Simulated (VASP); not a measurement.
Here is the system:

```xyz
3
Lattice="0.0000 2.2225 2.2225 2.2225 0.0000 2.2225 2.2225 2.2225 0.0000" Properties=species:S:1:pos:R:3 pbc="T T T"
Be     1.1113     1.1113     1.1113
Be     3.3338     3.3338     3.3338
C      4.4451     4.4451     4.4451
```

Computed with RPBE GGA, VASP's PBE PAW potentials (set 64) (plane waves; VASP 6.6.1). Numerical set-up: 520 eV cut-off, 9×9×9 Γ-centred mesh, Gaussian smearing of 0.050 eV, potentials Be C.

Problem. Give the stress tensor in GPa (positive for a compressed cell).

Solution. 
```
-10.11    0.00    0.00
  0.00  -10.11    0.00
  0.00    0.00  -10.11
```
The pressure is its mean diagonal, -10.11 GPa.

The compound is Be2C in the antifluorite structure. This cell is one point of a volume scan, at 1.06 of the reference volume.
